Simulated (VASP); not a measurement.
Consider the following.

```
CELL_PARAMETERS angstrom
      4.43071     0.00000     0.00000
     -2.21536     3.83711     0.00000
      0.00000     0.00000     9.74559
ATOMIC_POSITIONS crystal
  Hg 0.24987 0.01774 0.66782
  Hg 0.99653 0.21924 0.32600
  Hg 0.75570 0.76582 0.00420
  S  0.51201 0.98631 0.16554
  S  0.01463 0.53913 0.82679
  S  0.47126 0.47175 0.50966
```

These are PBE GGA, VASP's PBE PAW potentials (set 64) (plane waves; VASP 6.6.1) values and carry that method's errors. Settings: 300 eV cut-off, 5×5×2 Γ-centred mesh, Gaussian smearing of 0.010 eV, potentials Hg S.

Q: Give the stress tensor in GPa (positive for a compressed cell).

A: 
```
-2.71  -0.29  -0.42
-0.29  -0.75  -1.62
-0.42  -1.62  -2.13
```
The pressure is its mean diagonal, -1.86 GPa.

The structure comes from a computed database's HgS entry, a phase known from measurement. The cell was not relaxed at this level, atoms are displaced from their ideal sites.
